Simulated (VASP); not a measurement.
# AuCClO (P4/nmm) in VASP: further runs

The runs below take AuCClO through single point, with PBEsol.

Everything below comes from runs of VASP 6.6.1. Logs are shortened: lines on timing, memory, paths and dates and some standing lists are left out, and cuts for length are marked.

### Step 1. The structure

It takes space group P4/nmm (No. 129, tetragonal). The conventional cell has a = 4.442 Å, b = 4.442 Å, c = 9.468 Å, α = 90.00°, β = 90.00°, γ = 90.00°. Around C (site symmetry -4m2) lie 4 Cl at 2.69 Å. Au (site symmetry 4mm) is surrounded by 4 O at 2.63 Å. Cl (site symmetry 4mm) is surrounded by 4 C at 2.69 Å. O (site symmetry -4m2) has 4 Au at 2.63 Å as nearest neighbours.

The cell was built by a generator and needn't be a form met in nature.

### Step 2. Single point, PBEsol, collinear spin, typed start

File INCAR:

```
SYSTEM = AuCClO
  PREC = Accurate
  ENCUT = 520
  EDIFF = 1E-7
  ISMEAR = 0
  SIGMA = 0.1
  LREAL = .False.
  LASPH = .True.
  NELM = 150
  ALGO = Fast
  ISIF = 2
  LWAVE = .False.
  LCHARG = .False.
  ISPIN = 2
  MAGMOM = 0 0 1 1 0 0 0 0
  LORBIT = 11
  LMAXMIX = 4
  GGA = PS
  NBANDS = 42
```

File KPOINTS:

```
Automatic mesh
0
Gamma
  4 4 2
  0 0 0
```

File POSCAR:

```
AuCClO
1.0
    4.4421838533      0.0000000000      0.0000000000
    0.0000000000      4.4421838533      0.0000000000
    0.0000000000      0.0000000000      9.4678736359
C Au Cl O
2 2 2 2
Direct
    0.5000000000      0.5000000000      0.5000000000
    0.0000000000      0.0000000000      0.5000000000
    0.5000000000      0.0000000000      0.1478000000
    0.0000000000      0.5000000000      0.8522000000
    0.5000000000      0.0000000000      0.6610000000
    0.0000000000      0.5000000000      0.3390000000
    0.5000000000      0.5000000000      0.0000000000
    0.0000000000      0.0000000000      0.0000000000
```

Potentials or basis: VASP PAW PBE potentials, release 64 (C, Au, Cl, O).

The run is started by

```
$ cat potpaw_PBE.64/C/POTCAR potpaw_PBE.64/Au/POTCAR potpaw_PBE.64/Cl/POTCAR potpaw_PBE.64/O/POTCAR > POTCAR
$ mpirun -np 1 vasp_std > vasp.out
```

OUTCAR:

```text
SYSTEM = AuCClO
   PREC = Accurate
   ENCUT = 520
   EDIFF = 1E-7
   ISMEAR = 0
   LREAL = .False.
   LASPH = .True.
   NELM = 150
   ISIF = 2
   ISPIN = 2
   LORBIT = 11
   GGA = PS

 ion  position               nearest neighbor table
   1  0.500  0.500  0.500-
   2  0.000  0.000  0.500-
   3  0.500  0.000  0.148-   7 2.63   8 2.63   7 2.63   8 2.63
   4  0.000  0.500  0.852-   7 2.63   8 2.63   8 2.63   7 2.63
   5  0.500  0.000  0.661-
   6  0.000  0.500  0.339-
   7  0.500  0.500  0.000-   3 2.63   4 2.63   3 2.63   4 2.63
   8  0.000  0.000  0.000-   3 2.63   4 2.63   4 2.63   3 2.63

  LATTYP: Found a simple tetragonal cell.
 ALAT       =     4.4421838533
 C/A-ratio  =     2.1313556459

  Lattice vectors:

 A1 = (   4.4421838533,   0.0000000000,   0.0000000000)
 A2 = (   0.0000000000,   4.4421838533,   0.0000000000)
 A3 = (   0.0000000000,   0.0000000000,   9.4678736359)

Analysis of symmetry for initial positions (statically):
=====================================================================
 Subroutine PRICEL returns:
 Original cell was already a primitive cell.

 Routine SETGRP: Setting up the symmetry group for a
 simple tetragonal supercell.

 Subroutine GETGRP returns: Found 16 space group operations
 (whereof  8 operations were pure point group operations)
 out of a pool of 16 trial point group operations.

The static configuration has the point symmetry D_2d.
 The point group associated with its full space group is D_4h.

Analysis of symmetry for dynamics (positions and initial velocities):
=====================================================================
 Subroutine PRICEL returns:
 Original cell was already a primitive cell.

 Routine SETGRP: Setting up the symmetry group for a
 simple tetragonal supercell.

 Subroutine GETGRP returns: Found 16 space group operations
 (whereof  8 operations were pure point group operations)
 out of a pool of 16 trial point group operations.

The dynamic configuration has the point symmetry D_2d.
 The point group associated with its full space group is D_4h.

Analysis of structural, dynamic, and magnetic symmetry:
=====================================================================
 Subroutine PRICEL returns:
 Original cell was already a primitive cell.

 Routine SETGRP: Setting up the symmetry group for a
 simple tetragonal supercell.

[... 148 lines left out ...]
 Free energy of the ion-electron system (eV)
  ---------------------------------------------------
  ext. energy  EPLUGINS =         0.00000000
  ---------------------------------------------------
  free energy    TOTEN  =       -20.88148219 eV

  energy without entropy =      -20.80289885  energy(sigma->0) =      -20.84219052

 E-fermi :   0.3385     XC(G=0):  -8.7447

 val. band max:        0.3309285468   @ k =   0.5000   0.2500   0.0000
 cond. band min:       0.3419856188   @ k =   0.2500   0.0000   0.0000
 fundamental gap:      0.0110570720
 Fermi energy:         0.3384728376

 spin component 1

 k-point     1 :       0.0000    0.0000    0.0000
  band No.  band energies     occupation
      1     -15.6732      1.00000
      2     -15.2292      1.00000
      3     -15.0060      1.00000
      4     -14.7317      1.00000
      5      -9.0621      1.00000
      6      -7.9883      1.00000
[... 505 lines left out ...]
     39       7.7754      0.00000
     40       7.7754      0.00000
 Fermi energy:         0.3384728376

 spin component 2

 k-point     1 :       0.0000    0.0000    0.0000
  band No.  band energies     occupation
      1     -15.6733      1.00000
      2     -15.2293      1.00000
      3     -15.0060      1.00000
      4     -14.7318      1.00000
      5      -9.0621      1.00000
      6      -7.9883      1.00000
[... 505 lines left out ...]
     39       7.7754      0.00000
     40       7.7754      0.00000
 [bands above 40 left out]

------------------------ aborting loop because EDIFF is reached ----------------------------------------

  FORCE on cell =-STRESS in cart. coord.  units (eV):
  Direction    XX          YY          ZZ          XY          YZ          ZX
  --------------------------------------------------------------------------------------
  -------------------------------------------------------------------------------------
  Total      -16.0617631    -16.0617631    -17.3806291      0.0000000      0.0000000      0.0000000
  in kB     -137.7394315   -137.7394315   -149.0495136      0.0000000      0.0000000      0.0000000
  external PRESSURE =    -141.5094589 kB  Pullay stress =       0.0000000 kB

 VOLUME and BASIS-vectors are now :
 -----------------------------------------------------------------------------
  energy-cutoff  :      520.00
  volume of cell :      186.83
      direct lattice vectors                 reciprocal lattice vectors
     4.442183853  0.000000000  0.000000000     0.225114501  0.000000000  0.000000000
     0.000000000  4.442183853  0.000000000     0.000000000  0.225114501  0.000000000
     0.000000000  0.000000000  9.467873636     0.000000000  0.000000000  0.105620337

 POSITION                                       TOTAL-FORCE (eV/Angst)
 -----------------------------------------------------------------------------------
      2.22109      2.22109      4.73394        -0.000000      0.000000      0.000000
      0.00000      0.00000      4.73394        -0.000000     -0.000000      0.000000
      2.22109      0.00000      1.39935         0.000000      0.000000     -2.958124
      0.00000      2.22109      8.06852        -0.000000      0.000000      2.958124
      2.22109      0.00000      6.25826        -0.000000      0.000000     -1.365183
      0.00000      2.22109      3.20961         0.000000      0.000000      1.365183
      2.22109      2.22109      0.00000        -0.000000     -0.000000      0.000000
      0.00000      0.00000      0.00000        -0.000000      0.000000      0.000000
 -----------------------------------------------------------------------------------
    total drift:                                0.000000      0.000000     -0.000000

  FREE ENERGIE OF THE ION-ELECTRON SYSTEM (eV)
  ---------------------------------------------------
  free  energy   TOTEN  =       -20.8814821915 eV

  energy  without entropy=      -20.8028988498  energy(sigma->0) =      -20.84219052

 total charge

# of ion       s       p       d       tot
------------------------------------------
    1        1.098   0.807   0.000   1.905
    2        1.098   0.807   0.000   1.905
    3        0.341   0.091   8.803   9.235
    4        0.341   0.091   8.803   9.235
    5        1.629   3.246   0.000   4.875
    6        1.629   3.246   0.000   4.875
    7        1.604   3.034   0.000   4.639
    8        1.604   3.034   0.000   4.639
--------------------------------------------------
tot          9.346  14.355  17.605  41.306

 magnetization (x)

# of ion       s       p       d       tot
------------------------------------------
    1       -0.000  -0.000   0.000  -0.000
    2       -0.000  -0.000   0.000  -0.000
    3        0.000   0.000  -0.000  -0.000
    4        0.000   0.000  -0.000  -0.000
    5       -0.000  -0.000   0.000  -0.000
    6       -0.000  -0.000   0.000  -0.000
    7       -0.000  -0.000   0.000  -0.000
    8       -0.000  -0.000   0.000  -0.000
--------------------------------------------------
tot          0.000  -0.000  -0.000  -0.000
```

OSZICAR:

```text
N       E                     dE             d eps       ncg     rms          rms(c)
DAV:   1     0.304755426533E+03    0.30476E+03   -0.25182E+04  2016   0.117E+03
DAV:   2    -0.361867426853E+01   -0.30837E+03   -0.29097E+03  2548   0.233E+02
DAV:   3    -0.270472214408E+02   -0.23429E+02   -0.22838E+02  2182   0.631E+01
DAV:   4    -0.273967150777E+02   -0.34949E+00   -0.34828E+00  2380   0.861E+00
[... 23 lines left out ...]
RMM:  28    -0.208814804631E+02   -0.26229E-05   -0.49883E-06  2199   0.136E-02    0.887E-03
RMM:  29    -0.208814815997E+02   -0.11366E-05   -0.25426E-06  2112   0.874E-03    0.650E-03
RMM:  30    -0.208814819423E+02   -0.34260E-06   -0.14665E-06  2009   0.589E-03    0.446E-03
RMM:  31    -0.208814821407E+02   -0.19836E-06   -0.37563E-07  1708   0.325E-03    0.103E-03
RMM:  32    -0.208814821915E+02   -0.50814E-07   -0.58341E-08  1281   0.128E-03
   1 F= -.20881482E+02 E0= -.20842191E+02  d E =-.785833E-01  mag=    -0.0002
```

Run time: 4.6 min. Hardware: 1 thread of AMD EPYC 9R45 (Zen 5), shared host; peak memory 0.41 GiB.

Results:

| Quantity | Value |
| --- | --- |
| Free energy | -20.8815 eV |
| Pressure | -14.2 GPa |
| Largest force | 2.958 eV/Å |
| Band gap on the k mesh | none (metal or under the smearing width) |
| Net moment | 0.00 μB per cell |
| Valence electrons inside the program's atomic spheres | C 1.91; Au 9.23; Cl 4.88; O 4.64 |

Forces on the atoms (eV/Å):
```
C    0.000  0.000  0.000
C    0.000  0.000  0.000
Au   0.000  0.000 -2.958
Au   0.000  0.000  2.958
Cl   0.000  0.000 -1.365
Cl   0.000  0.000  1.365
O    0.000  0.000  0.000
O    0.000  0.000  0.000
```

Stress tensor (GPa, compression positive):
```
-13.77   0.00   0.00
  0.00 -13.77   0.00
  0.00   0.00 -14.90
```

Caveat: the PAW data sets were made with another functional, which shifts forces and pressure a little. Spin-orbit coupling is left out, which matters for the levels of Au.

### Step 3. Single point, PBEsol

This run uses another cell than the first one, of 23.76 Å³/atom, 1.017 times its volume.

File INCAR:

```
SYSTEM = AuCClO
ALGO = Normal ; EDIFF = 1E-6
ENCUT = 520 ; GGA = PS
ISIF = 2 ; ISMEAR = 0
LASPH = .True. ; LCHARG = .False.
LREAL = .False. ; LWAVE = .False.
NBANDS = 38 ; NELM = 100
PREC = Accurate ; SIGMA = 0.1
```

File KPOINTS:

```
k-points
0
Gamma
  4 4 2
  0 0 0
```

File POSCAR:

```
AuCClO
1.0
    4.5619890520      0.0000000000      0.0000000000
    0.0000000000      4.5619890520      0.0000000000
    0.0000000000      0.0000000000      9.1327726259
C Au Cl O
2 2 2 2
Direct
    0.0000000000      0.0000000000      0.5000000000
    0.5000000000      0.5000000000      0.5000000000
    0.5000000000      0.0000000000      0.1531000000
    0.0000000000      0.5000000000      0.8469000000
    0.5000000000      0.0000000000      0.6260000000
    0.0000000000      0.5000000000      0.3740000000
    0.0000000000      0.0000000000      0.0000000000
    0.5000000000      0.5000000000      0.0000000000
```

Potentials or basis: VASP PAW PBE potentials, release 64 (C, Au, Cl, O).

The run is started by

```
$ cat potpaw_PBE.64/C/POTCAR potpaw_PBE.64/Au/POTCAR potpaw_PBE.64/Cl/POTCAR potpaw_PBE.64/O/POTCAR > POTCAR
$ mpirun -np 1 vasp_std > vasp.out
```

OUTCAR:

```text
SYSTEM = AuCClO
   EDIFF = 1E-6
   ENCUT = 520
   GGA = PS
   ISIF = 2
   ISMEAR = 0
   LASPH = .True.
   LREAL = .False.
   NELM = 100
   PREC = Accurate

 ion  position               nearest neighbor table
   1  0.000  0.000  0.500-
   2  0.500  0.500  0.500-
   3  0.500  0.000  0.153-   7 2.68   8 2.68   8 2.68   7 2.68
   4  0.000  0.500  0.847-   7 2.68   8 2.68   7 2.68   8 2.68
   5  0.500  0.000  0.626-
   6  0.000  0.500  0.374-
   7  0.000  0.000  0.000-   3 2.68   4 2.68   4 2.68   3 2.68
   8  0.500  0.500  0.000-   3 2.68   4 2.68   3 2.68   4 2.68

[... 692 lines left out ...]
  Total      -16.5419481    -16.5419481    -16.7291012      0.0000000      0.0000000      0.0000000
  in kB     -139.4395955   -139.4395955   -141.0171936      0.0000000      0.0000000      0.0000000
  external PRESSURE =    -139.9654615 kB  Pullay stress =       0.0000000 kB

 VOLUME and BASIS-vectors are now :
 -----------------------------------------------------------------------------
  energy-cutoff  :      520.00
  volume of cell :      190.07
      direct lattice vectors                 reciprocal lattice vectors
     4.561989052  0.000000000  0.000000000     0.219202630  0.000000000  0.000000000
     0.000000000  4.561989052  0.000000000     0.000000000  0.219202630  0.000000000
     0.000000000  0.000000000  9.132772626     0.000000000  0.000000000  0.109495773

 POSITION                                       TOTAL-FORCE (eV/Angst)
 -----------------------------------------------------------------------------------
      0.00000      0.00000      4.56639         0.000000      0.000000      0.000000
      2.28099      2.28099      4.56639         0.000000     -0.000000      0.000000
      2.28099      0.00000      1.39823        -0.000000      0.000000     -2.899094
      0.00000      2.28099      7.73455         0.000000     -0.000000      2.899094
      2.28099      0.00000      5.71712        -0.000000     -0.000000     -1.815154
      0.00000      2.28099      3.41566         0.000000      0.000000      1.815154
      0.00000      0.00000      0.00000         0.000000      0.000000      0.000000
      2.28099      2.28099      0.00000        -0.000000     -0.000000      0.000000
 -----------------------------------------------------------------------------------
    total drift:                                0.000000      0.000000     -0.000000

  FREE ENERGIE OF THE ION-ELECTRON SYSTEM (eV)
  ---------------------------------------------------
  free  energy   TOTEN  =       -21.5241825524 eV

  energy  without entropy=      -21.4586750596  energy(sigma->0) =      -21.49142881
```

OSZICAR:

```text
N       E                     dE             d eps       ncg     rms          rms(c)
DAV:   1     0.317470825634E+03    0.31747E+03   -0.25262E+04   912   0.129E+03
DAV:   2    -0.112967741155E+01   -0.31860E+03   -0.30406E+03  1160   0.252E+02
DAV:   3    -0.273865427374E+02   -0.26257E+02   -0.25443E+02  1008   0.713E+01
[... 13 lines left out ...]
DAV:  17    -0.215241862966E+02    0.98575E-04   -0.16551E-04  1076   0.557E-02    0.415E-02
DAV:  18    -0.215241846084E+02    0.16882E-05   -0.48602E-05   996   0.399E-02    0.277E-02
DAV:  19    -0.215241839748E+02    0.63355E-06   -0.38067E-05  1030   0.155E-02    0.154E-02
DAV:  20    -0.215241824987E+02    0.14761E-05   -0.64342E-06   648   0.863E-03    0.238E-03
DAV:  21    -0.215241825524E+02   -0.53663E-07   -0.33671E-07   480   0.253E-03
   1 F= -.21524183E+02 E0= -.21491429E+02  d E =-.655075E-01
```

stdout:

```text
POSCAR found type information on POSCAR C AuClO
 POSCAR found :  4 types and       8 ions
 scaLAPACK will be used
 -----------------------------------------------------------------------------
|                                                                             |
|                                                                             |
|     You enforced a specific xc type in the INCAR file but a different       |
|     I HOPE YOU KNOW WHAT YOU ARE DOING!                                     |
|                                                                             |
 -----------------------------------------------------------------------------

 LDA part: xc-table for (Slater+PW92), standard interpolation
 POSCAR, INCAR and KPOINTS ok, starting setup
 FFT: planning ... GRIDC
 FFT: planning ... GRID_SOFT
 FFT: planning ... GRID
 WAVECAR not read
 entering main loop
```

Run time: 79 s. Hardware: 1 thread of AMD EPYC 9R45 (Zen 5), shared host; peak memory 0.3 GiB.

What came out:

| Quantity | Value |
| --- | --- |
| Free energy | -21.5242 eV |
| Pressure | -14.0 GPa |
| Largest force | 2.899 eV/Å |
| Band gap on the k mesh | none (metal or under the smearing width) |

Forces in eV/Å, atoms in the order of the input:
```
C    0.000  0.000  0.000
C    0.000  0.000  0.000
Au   0.000  0.000 -2.899
Au   0.000  0.000  2.899
Cl   0.000  0.000 -1.815
Cl   0.000  0.000  1.815
O    0.000  0.000  0.000
O    0.000  0.000  0.000
```

Stress tensor (GPa, compression positive):
```
-13.94   0.00   0.00
  0.00 -13.94   0.00
  0.00   0.00 -14.10
```

Caveat: the PAW data sets were made with another functional, which shifts forces and pressure a little.
